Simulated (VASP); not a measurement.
All values below come from PBEsol GGA, VASP's PBE PAW potentials (set 64) (plane waves; VASP 6.6.1).

Gaps are without spin-orbit coupling.

```yaml
volume_per_atom: 7.16 Å³/atom
band gap (over mesh and band path): 1.32 eV
smallest direct gap (over mesh and band path): 1.66 eV
```

Problem. Which relaxed crystal gives these values?
(A) TlBiS2, R-3m (166)
(B) NaCl, Fm-3m (225)
(C) GeSe, Pnma (62)
(D) B, R-3m (166)

Solution. D, B, R-3m (166)
